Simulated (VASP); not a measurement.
Computed with PBE GGA, VASP's PBE PAW potentials (set 64) (plane waves; VASP).

Input for VASP

KPOINTS:
```
kpoints
0
Gamma
 14 14 14
0 0 0
```

### INCAR
```
! general
SYSTEM  = Nb
PREC    = Accurate
ENCUT   = 250   ! plane-wave cut-off (eV)
LREAL   = .FALSE.   ! projection in real space or not
LASPH   = .TRUE.   ! aspherical one-centre terms

! electronic loop
EDIFF   = 1E-6   ! SCF stop (eV)
NELM    = 100
ALGO    = Normal
LMAXMIX = 4   ! l cut-off of mixed one-centre charges

! smearing
ISMEAR  = 1   ! Methfessel-Paxton
SIGMA   = 0.1   ! width (eV)

! functional
GGA     = PE   ! PBE

! ions
ISIF    = 2

! output
LWAVE   = .FALSE.
LCHARG  = .FALSE.
```

POSCAR:
```
Nb
1
   -1.6502080000     1.6386780000     1.6279800000
    1.6502080000    -1.6386780000     1.6279800000
    1.6502080000     1.6386780000    -1.6279800000
Nb
1
Direct
  0.0000000000   0.0000000000   0.0000000000
```

POTCAR, in this order: Nb_sv (PBE.64 set). Program: vasp_std.

At this cut-off the stress carries a Pulay error, which pulls relaxed volumes low.

**Question.** What does the run give for the energy per atom (σ→0), pressure, band gap (on the k-mesh)?

**Answer.** 
```
Property                                                     Value
------------------------  ----------------------------------------
energy per atom (σ→0)                              -10.212 eV/atom
band gap (on the k-mesh)  none (metal, semimetal or under 0.01 eV)
pressure                                                 -3.77 GPa
```

OSZICAR:
```
...
DAV:   7    -0.102090409407E+02    0.50946E-01   -0.23151E-01 13236   0.567E+00    0.809E-01
DAV:   8    -0.102116326063E+02   -0.25917E-02   -0.55209E-03 11354   0.103E+00    0.617E-02
DAV:   9    -0.102115512165E+02    0.81390E-04   -0.29705E-04 11786   0.194E-01    0.268E-02
DAV:  10    -0.102115421613E+02    0.90552E-05   -0.15154E-05 11930   0.349E-02    0.695E-03
DAV:  11    -0.102115394395E+02    0.27217E-05   -0.85163E-07  6724   0.835E-03    0.362E-03
DAV:  12    -0.102115349156E+02    0.45239E-05   -0.11618E-07  4808   0.453E-03    0.772E-04
DAV:  13    -0.102115354961E+02   -0.58046E-06   -0.26307E-08  4700   0.208E-03
   1 F= -.10211535E+02 E0= -.10211573E+02  d E =0.113950E-03
```

The compound is Nb in the bcc structure. The cell was not relaxed at this level, and it is slightly strained from cubic to body-centred orthorhombic (Immm). The run is one of a series of settings (ENCUT = 250 against the base run), some of them coarse on purpose.
